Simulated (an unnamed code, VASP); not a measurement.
**W2CO2 in two plane-wave programs**

One calculation is typed for both programs; each brings its own data sets. How far apart do they land? The structure shown is the start of the unnamed-code relaxation below; VASP solves that cell, so the two are compared at the walk's first step.

Program: the unnamed code. Level of theory: plane waves, with VASP 6.6.1 beside it; PBE. Results are calculated unless marked as measured.

### 1. The starting structure

The cell holds 10 atoms: 2 C, 4 W and 4 O. Cell: a = 3.112 Å, b = 5.390 Å, c = 32.600 Å, α = 90.0°, β = 90.0°, γ = 90.0°. It derives from W2CO2. Vacuum lies along c.

### 2. The unnamed code: relaxation, PBE

The unnamed code runs on its PAW soft_1 files.

The two programs are compared at the cell with which this relaxation starts, whose forces are those of its first step.

The input, input.yaml:

```yaml
crystal:
  lattice:
    - [3.1120564748, 0.0, 0.0]
    - [-1.0e-10, 5.3902399304, 0.0]
    - [0.0, 0.0, 32.6]
  atoms:
    - { symbol: C, position: [-0.0257064744, 0.0, 0.3067484663] }
    - { symbol: C, position: [0.5257064744, 0.5, 0.3067484663] }
    - { symbol: W, position: [0.0226739576, 0.3333333333, 0.3406406811] }
    - { symbol: W, position: [0.4773260424, 0.8333333333, 0.3406406811] }
    - { symbol: W, position: [0.4773260424, 0.1666666667, 0.2728562514] }
    - { symbol: W, position: [1.0226739576, 0.6666666667, 0.2728562514] }
    - { symbol: O, position: [0.5088079146, 0.1666666667, 0.3754383219] }
    - { symbol: O, position: [0.9911920854, 0.6666666667, 0.3754383219] }
    - { symbol: O, position: [-0.0088079146, 0.3333333333, 0.2380586107] }
    - { symbol: O, position: [0.5088079146, 0.8333333333, 0.2380586107] }
  periodic: [true, true, false]
kpoints:
  mp_grid: { grid: [12, 8, 1] }
hamiltonian:
  xc: pbe
  pseudopotentials: { kind: paw, paw: { folder: soft_1 } }
scf:
  occupations: { method: methfessel_paxton, width: 0.2 }
output:
  forces: true
  stress: true
  eigenvalues: true
  write_density: true
  write_potential: true
  elf: true
  volumetric_format: npy
relax:
  adjacent_minimum: "off"
  f_tol: 0.002
  max_steps: 120
  cell: { stress_2d_tol: 0.005 }
```

Launch:

```console
$ dft run input.yaml --threads 4 --pin off --max-ram 16384MiB --backend cpu --events-out ev --progress --plain --runs-dir out
```

Numbers of over 12 decimals in the logs are rounded to 6 here.

The log of the run:

```text
Engine: dft, aarch64-unknown-linux-gnu
Pseudopotentials: kind: paw
Pseudopotential: C, paw, valence charge 4, recommended cutoff 420 eV (normal), soft_1/C.paw
Pseudopotential: W, paw, valence charge 14, recommended cutoff 420 eV (normal), soft_1/W.paw
Pseudopotential: O, paw, valence charge 6, recommended cutoff 420 eV (normal), soft_1/O.paw
Functional definition: PBE
  parameter kappa = 0.804
  parameter beta = 0.066725
  exchange = pbe_x(kappa = kappa, mu = beta*pi^2/3)
  correlation = pbe_c(beta = beta)
Crystal: 10 atoms, lattice volume = 546.856 Å³
Basis set: ecut = 420 eV, 10693 PW (Γ), exchange–correlation on 48×80×450 points (8 copies of the dense FFT grid, shifted against one another)
Bands: 54, of which v1, the nominal top of the filled ones, is band 44 counted from 1 (43 counted from 0)
Symmetry: 4 space group operations
Space group: P2/c (ITA 13), of the structure as read, at distance tolerance 8.2e-5 Å
k-points: 35 of 96
Non-local potential: C, projectors of the file, l = 0: 2, l = 1: 2, l = 2: 1
Non-local potential: W, projectors of the file, l = 0: 3, l = 1: 2, l = 2: 2, l = 3: 1
Non-local potential: O, projectors of the file, l = 0: 2, l = 1: 2, l = 2: 1
PAW form: soft (Blöchl's): semilocal exchange-correlation on the pseudo side does not see the compensation charge
PAW one-centre angular grid: C, 110 points (default); XC on 64 Gauss nodes
PAW one-centre angular grid: W, 590 points (default); XC on 64 Gauss nodes
PAW one-centre angular grid: O, 110 points (default); XC on 64 Gauss nodes
Initial density: superposition of atomic densities (neutral atoms: chi_scale 0, normalization atom)
Initial wavefunctions: pseudopotential atomic-orbital guess
Functional: x = pbe(κ = 0.804, μ = 0.219515), c = pbe(β = 0.066725)
SCF iter   1: F=—  HF=-44325.037770 eV  |F-HF|=—  |Δ(HF+E_count)|=         —  Δρ=7.98e-2  dr2=4.25e1  ethr=3.10e-3  ⟨swp⟩=11.9  Hψ=12703  notcnv=0
preconditioner: auto → LDOS  [metal: Δε(μ)=0.027 eV  Ē_g=10.962 eV  σ=0.200 eV  W_gap=0.11  n_scr=54 (ndim 8)  ℏωp=11.9 eV  f_vac=0.769  D(μ)=2.27/eV (n_scr^D=8)  β→1.0]
SCF iter   2: F=—  HF=-44325.309591 eV  |F-HF|=—  |Δ(HF+E_count)|=   2.72e-1  S|Δr|=    0.00e0  Δρ=1.06e-1  dr2=6.07e1  ethr=3.10e-3  ⟨swp⟩=5.9  Hψ=7135  notcnv=0  defer=101
SCF iter   3: F=—  HF=-44314.047831 eV  |F-HF|=—  |Δ(HF+E_count)|=    1.13e1  S|Δr|=    0.00e0  Δρ=1.06e-2  dr2=2.57e-1  ethr=3.10e-3  ⟨swp⟩=5.3  Hψ=6452  notcnv=0  defer=58
SCF iter   4: F=—  HF=-44314.030739 eV  |F-HF|=—  |Δ(HF+E_count)|=   1.71e-2  S|Δr|=    0.00e0  Δρ=2.07e-3  dr2=4.60e-2  ethr=2.92e-4  ⟨swp⟩=3.1  Hψ=5006  notcnv=0  defer=60
SCF iter   5: F=—  HF=-44314.021768 eV  |F-HF|=—  |Δ(HF+E_count)|=   8.97e-3  S|Δr|=    0.00e0  Δρ=1.02e-3  dr2=7.25e-3  ethr=5.23e-5  ⟨swp⟩=3.5  Hψ=4328  notcnv=0  defer=60
SCF iter   6: F=—  HF=-44314.021046 eV  |F-HF|=—  |Δ(HF+E_count)|=   7.22e-4  S|Δr|=    0.00e0  Δρ=3.48e-4  dr2=1.12e-3  ethr=8.24e-6  ⟨swp⟩=3.2  Hψ=3840  notcnv=0  defer=60
SCF iter   7: F=—  HF=-44314.020901 eV  |F-HF|=—  |Δ(HF+E_count)|=   1.45e-4  S|Δr|=    0.00e0  Δρ=8.30e-5  dr2=5.58e-5  ethr=1.27e-6  ⟨swp⟩=3.5  Hψ=4009  notcnv=0  defer=60
SCF iter   8: F=—  HF=-44314.020843 eV  |F-HF|=—  |Δ(HF+E_count)|=   5.81e-5  S|Δr|=    0.00e0  Δρ=1.92e-5  dr2=1.51e-6  ethr=6.34e-8  ⟨swp⟩=3.5  Hψ=4496  notcnv=0  defer=58
SCF iter   9: F=—  HF=-44314.020846 eV  |F-HF|=—  |Δ(HF+E_count)|=   2.99e-6  S|Δr|=    0.00e0  Δρ=6.40e-6  dr2=4.13e-7  ethr=1.72e-9  ⟨swp⟩=3.9  Hψ=4683  notcnv=0  defer=58
iter 10 did not close the SCF: its close was put off until two iterations running show no level that it waits for move by more than its bar (scf_convergence_deferred on its scf_iter line)
[...]
SCF 1 converged in 12 iterations: F = -44314.020846 eV  dr2 = 1.82e-11
  greatest PAW one-centre occupation: 0.999 electrons in one spin orbital (limit 2), on the W atom at site 5 (counted from 0), in its partial waves of l = 0
[...]
SCF iter   5: F=-44314.100784 eV  HF=-44314.100784 eV  |F-HF|=1.02e-10  |Δ(HF+E_count)|=  9.17e-10  S|Δr|=    0.00e0  Δρ=4.08e-8  dr2=5.57e-12  ethr=1.00e-12  ⟨swp⟩=13.1  Hψ=15914  notcnv=0
SCF 17 converged in 5 iterations: F = -44314.100784 eV  dr2 = 5.57e-12
relax step  17: F+E_penalty+E_count = -44314.10078446 eV  Δ(F+E_penalty+E_count) = +1.721e-6 eV  max|allowed force component| = 7.535e-5 eV/Å  Δτ_max = 0.0002 Å  P = -0.000 N/m  Ω = 551.311 Å³  energy of the carried Pulay correction = -2.243e-6 eV  fix = [c, alpha, beta]  reactions: c +0.000 N/m; alpha +0.000 N/m/rad  (5 SCF iters, dr2 threshold 4.46e-11 eV, accepted)
iter 1 solved again at ethr=2.21e-7 eV; its pass at ethr=3.10e-3 eV (dr2=1.94e-4 eV) is discarded
SCF iter   1: F=—  HF=-44314.100727 eV  |F-HF|=—  |Δ(HF+E_count)|=         —  Δρ=9.67e-7  dr2=8.05e-9  ethr=2.21e-7  ⟨swp⟩=7.3  Hψ=23536  notcnv=0
eigensolver tolerance schedule: the retry pair's looser diagonalisation over-reported the residual by 24145.72 of it (diagonalisation noise at an unbounded share of the residual, at the tolerance the schedule requests for it); recorded, not acted on — ethr = c·dr2/N_el stays at c = 1.0e-1
SCF iter   2: F=—  HF=-44314.100784 eV  |F-HF|=—  |Δ(HF+E_count)|=   5.68e-5  S|Δr|=    0.00e0  Δρ=1.32e-6  dr2=2.51e-8  ethr=9.15e-12  ⟨swp⟩=7.5  Hψ=9793  notcnv=0
SCF iter   3: F=—  HF=-44314.100784 eV  |F-HF|=—  |Δ(HF+E_count)|=   1.08e-8  S|Δr|=    0.00e0  Δρ=5.80e-7  dr2=2.63e-9  ethr=9.15e-12  ⟨swp⟩=3.8  Hψ=4565  notcnv=0
SCF iter   4: F=—  HF=-44314.100784 eV  |F-HF|=—  |Δ(HF+E_count)|=  3.86e-10  S|Δr|=    0.00e0  Δρ=3.92e-7  dr2=1.49e-9  ethr=2.99e-12  ⟨swp⟩=1.4  Hψ=2076  notcnv=0
SCF iter   5: F=—  HF=-44314.100784 eV  |F-HF|=—  |Δ(HF+E_count)|=  1.53e-10  S|Δr|=    0.00e0  Δρ=1.09e-7  dr2=7.46e-11  ethr=1.70e-12  ⟨swp⟩=3.0  Hψ=3565  notcnv=0
SCF iter   6: F=—  HF=-44314.100784 eV  |F-HF|=—  |Δ(HF+E_count)|=    0.00e0  S|Δr|=    0.00e0  Δρ=1.02e-7  dr2=9.54e-11  ethr=8.48e-14 (applied; sched 1.00e-12)  ⟨swp⟩=3.3  Hψ=4493  notcnv=0
SCF iter   7: F=—  HF=-44314.100784 eV  |F-HF|=—  |Δ(HF+E_count)|=  3.64e-11  S|Δr|=    0.00e0  Δρ=4.18e-8  dr2=1.59e-11  ethr=1.08e-13 (applied; sched 1.00e-12)  ⟨swp⟩=2.3  Hψ=2695  notcnv=0
SCF iter   8: F=-44314.100784 eV  HF=-44314.100784 eV  |F-HF|=1.38e-10  |Δ(HF+E_count)|=  5.09e-11  S|Δr|=    0.00e0  Δρ=6.43e-9  dr2=3.49e-13  ethr=1.00e-12  ⟨swp⟩=11.6  Hψ=14467  notcnv=0
SCF 18 converged in 8 iterations: F = -44314.100784 eV  dr2 = 3.49e-13
relax step  18: F+E_penalty+E_count = -44314.10078428 eV  Δ(F+E_penalty+E_count) = +1.854e-7 eV  max|allowed force component| = 7.548e-5 eV/Å  Δτ_max = 0.0000 Å  P = -0.000 N/m  Ω = 551.311 Å³  fix = [c, alpha, beta]  reactions: c +0.000 N/m; alpha +0.000 N/m/rad  stress off target by 5.11e-4 N/m on what of the cell is left free  SCF on the basis re-selected at this cell (its energy is not comparable with the rows above)  (8 SCF iters)
basis re-selected at this cell: Δ(F+E_penalty+E_count) = +1.854e-7 eV, ΔP = -0.000 N/m vs the last step (what re-selecting the basis moved, of the pressure what is left beyond the Pulay correction that the steps carried, after the strain that the cell walked since its last selection, with what the two solves' SCF thresholds leave and, on support functions, any second-order correction that the steps lacked; it is no m [...]
SCF converged after 8 iterations
Stability not checked: this state was not tested for a lower state beside it, because cold or Methfessel-Paxton smearing, or corrected tetrahedra, fill the levels in a way that the test cannot read (fill_not_monotonic; see scf.lower_state_search)
Free energy (F): -44314.100784 eV
Harris-Foulkes:  -44314.100784 eV  (|F-HF|=1.38e-10)
Internal energy: -44314.096943 eV  (E = F + TS)
E sigma→0 (E₀):  -44314.099824 eV
Entropy (-TS):   -0.003842 eV (-0.384 meV/atom)
Fermi energy:    -5.825416 eV
--- Per-component energies (eV) ---
  E_band       = -2489.723254
  E_kinetic    = 2531.643858
  E_local      = -268616.323546  (includes V_loc(G=0)·N_el)
  E_nonlocal   = 154.015870
  E_hartree    = 132839.313591
  E_xc         = -1449.974737
  E_vxc        = -1405.225767  (∫ρ·V_xc dr)
  E_paw        = -35158.470558  (= ΣΔE_a)
  E_vpaw       = -832.464522  (= ΣTr[D̂ρ^β])
  E_aug_tail   = 0.003600  (compensation charges beyond the density's cutoff)
  E_ewald      = 125385.694978
  E_smearing   = -0.003842  (= −TS)
  E_closure    = -0.000000  (closes the sum)
  Σ components = -44314.100784   (vs F -44314.100784, Δ=0.00e0)
--- Forces (eV/Å), atoms counted from 1 ---
  atom   1  C     -0.00007020    -0.00000000     0.00000000
  atom   2  C      0.00007020     0.00000000     0.00000000
  atom   3  W      0.00000419     0.00007548    -0.00001221
  atom   4  W     -0.00000419     0.00007548    -0.00001221
  atom   5  W     -0.00000419    -0.00007548     0.00001221
  atom   6  W      0.00000419    -0.00007548     0.00001221
  atom   7  O      0.00003691    -0.00005452    -0.00007102
  atom   8  O     -0.00003691    -0.00005452    -0.00007102
  atom   9  O     -0.00003691     0.00005452     0.00007102
  atom  10  O      0.00003691     0.00005452     0.00007102
  max |Σ_I F_I| component: 0.00e0 eV/Å
--- 2D stress c σ (N/m, compression-positive) ---
        0.000456       0.000000       0.000000
        0.000000      -0.000511      -0.000000
        0.000000      -0.000000      -0.000000
  P = ½ c Tr σ = -0.0000 N/m
--- Band table (eV; the first three rows and the last of 35) ---
  k-point 0: bands = [... 40 lower, -8.3482, -8.2965, -7.8941, -6.9261, -5.6535, -5.1962, -4.9260, -4.6303, ... 6 higher]
  k-point 1: bands = [... 40 lower, -8.4181, -7.9402, -7.7574, -6.9269, -5.6859, -5.0517, -4.8590, -4.7339, ... 6 higher]
  k-point 2: bands = [... 40 lower, -8.3844, -7.8103, -7.5205, -6.9327, -5.6619, -5.0124, -4.7204, -4.6810, ... 6 higher]
  k-point 34: bands = [... 40 lower, -8.3712, -8.3712, -5.7619, -5.7619, -4.8715, -4.8715, -4.5497, -4.5497, ... 6 higher]
--- Relaxed structure (15 steps of the walk, 13 accepted, 3 SCFs on fresh bases) ---
  F+E_penalty+E_count = -44314.10078428 eV   max|allowed force component| = 7.548e-5 eV/Å   (the final SCF, on the basis selected at the relaxed cell)
  cell:  # Å, volume = 551.3105 Å³
    - [3.244362, 3.009478299799281e-11, 0]
    - [-4.835164776643092e-11, 5.212540, 0]
    - [0, 0, 32.6]
  atoms:
    - { symbol: C, position: [-0.042958, 0, 0.306748] }
    - { symbol: C, position: [0.542958, 0.5, 0.306748] }
    - { symbol: W, position: [0.043196, 0.338738, 0.340664] }
    - { symbol: W, position: [0.456804, 0.838738, 0.340664] }
    - { symbol: W, position: [0.456804, 0.161262, 0.272833] }
    - { symbol: W, position: [1.043196, 0.661262, 0.272833] }
    - { symbol: O, position: [0.517876, 0.173446, 0.374829] }
    - { symbol: O, position: [0.982124, 0.673446, 0.374829] }
    - { symbol: O, position: [-0.017876, 0.326554, 0.238667] }
    - { symbol: O, position: [0.517876, 0.826554, 0.238667] }
```

It took 8.3 min on 4 threads of Arm Neoverse V1, shared host; peak memory 1.5 GiB.

The column dr2 measures how far the density is from self-consistency, as an energy; F and HF (Harris–Foulkes) agree once it is small.

(Continued in part 2 of 2.)

[Lines on the potential files, build, host, timing and source positions are cut from VASP's logs without a mark.]

[Logs are printed without paths, hosts, clocks, repeated set-up lines and the standing remarks that a program may print on its own settings, such as how far it seeks lower states.]

[Hosts, paths, dates, database ids (printed as entryN), source tags and the programs' standing remarks are cut or masked in the printed files.]

[VASP runs that did not converge can be left out without a line of their own.]
